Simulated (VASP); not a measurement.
Level of theory: r2SCAN meta-GGA, VASP's PBE PAW potentials (set 64) (plane waves; VASP).

VASP ran on this input.

### KPOINTS
```
Automatic mesh
0
Gamma
10 10 10
0 0 0
```

### POSCAR
```
AlN
1
   -0.0000000000     2.1838093817     2.1838093817
    2.1838093817     0.0000000000     2.1838093817
    2.1838093817     2.1838093817     0.0000000000
Al N
1 1
Direct
  0.0000000000   0.0000000000   0.0000000000
  0.2500000000   0.2500000000   0.2500000000
```

INCAR:
```
ALGO = Normal
EDIFF = 1E-7
EDIFFG = -0.01
ENCUT = 600
IBRION = 2
ISIF = 3
ISMEAR = 0
LASPH = T
LCHARG = F
LMIXTAU = T
LREAL = F
LWAVE = F
METAGGA = R2SCAN
NELM = 100
NSW = 40
PREC = Accurate
PSTRESS = 10
SIGMA = 0.05
SYSTEM = AlN
```

POTCAR, in this order: Al N (PBE.64 set). Program: vasp_std.

Question: Predict the energy per atom (σ→0), volume per atom, band gap (on the k-mesh).

Answer: 
```
Quantity                          Result
------------------------  --------------
energy per atom (σ→0)     -9.590 eV/atom
band gap (on the k-mesh)         3.94 eV
volume per atom            10.37 Å³/atom
```

File OSZICAR:
```
...
DAV:   5    -0.191794506647E+02   -0.40950E-04   -0.85887E-06   752   0.461E-02    0.315E-03
DAV:   6    -0.191794239642E+02    0.26701E-04   -0.30901E-06   752   0.289E-02    0.241E-03
DAV:   7    -0.191794341262E+02   -0.10162E-04   -0.91832E-07   848   0.116E-02    0.133E-03
DAV:   8    -0.191794299280E+02    0.41981E-05   -0.11199E-07   696   0.441E-03    0.208E-04
DAV:   9    -0.191794310739E+02   -0.11459E-05   -0.11721E-08   376   0.133E-03    0.992E-05
DAV:  10    -0.191794306601E+02    0.41377E-06   -0.22378E-09   376   0.539E-04    0.752E-05
DAV:  11    -0.191794306259E+02    0.34242E-07   -0.99238E-10   376   0.287E-04
   3 F= -.19050001E+02 E0= -.19050001E+02  d E =-.290015E-03
```

The compound is AlN in the zinc blende structure, a metastable form; wurtzite is the usual one. This run relaxes it under an external pressure of 1 GPa. The F and E0 on OSZICAR's last line include the pressure–volume term, so they are enthalpies; the energy per atom in the table leaves it out. Symmetry was kept, so distortions that lower it aren't found.
